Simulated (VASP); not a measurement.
OSZICAR of a VASP run on Ca:

### OSZICAR
```
       N       E                     dE             d eps       ncg     rms           ort
SDA:   1    -0.308715303016E-01   -0.30872E-01    0.00000E+00     9   0.842E-02   0.000E+00
CGA:   2    -0.318653455311E-01   -0.99382E-03   -0.99813E-03     9   0.161E-02   0.610E-04
CGA:   3    -0.322164206417E-01   -0.35108E-03   -0.35083E-03     9   0.800E-03   0.105E-04
CGA:   4    -0.323339006799E-01   -0.11748E-03   -0.11749E-03     9   0.234E-03   0.120E-06
CGA:   5    -0.323793397522E-01   -0.45439E-04   -0.45445E-04     9   0.724E-04  -0.126E-05
CGA:   6    -0.323930889166E-01   -0.13749E-04   -0.13749E-04     9   0.263E-04  -0.333E-06
CGA:   7    -0.323987326009E-01   -0.56437E-05   -0.56383E-05     9   0.956E-05   0.206E-06
CGA:   8    -0.324013227664E-01   -0.25902E-05   -0.25662E-05     9   0.468E-05   0.321E-06
CGA:   9    -0.324027798521E-01   -0.14571E-05   -0.14435E-05     9   0.215E-05   0.136E-06
CGA:  10    -0.324034432703E-01   -0.66342E-06   -0.67044E-06     9   0.947E-06  -0.781E-07
   1 F= -.32403443E-01 E0= -.32403443E-01  d E =-.391382E-81  mag=     0.0000
```

Problem. Which electronic solver shows in the log?

Solution. It is steepest descent (the opening step of the all-band solvers) and then all-band conjugate gradients (ALGO = All or Conjugate). The INCAR had ALGO = All.

Problem. How was spin treated?

Solution. Collinear spin (ISPIN = 2): the summary line carries one mag value, 0.00 μB in the cell.

Problem. Can the final energy be trusted as converged?

Solution. The run converged. It stopped with EDIFF = 1E-6, NELM = 200 (PBEsol GGA, plane waves, VASP's PBE PAW potentials (set 64)).

The cell is a free atom in a box. The total moment is held at zero (NUPDOWN = 0), which fits calcium's ground state, the closed-shell 4s² singlet.
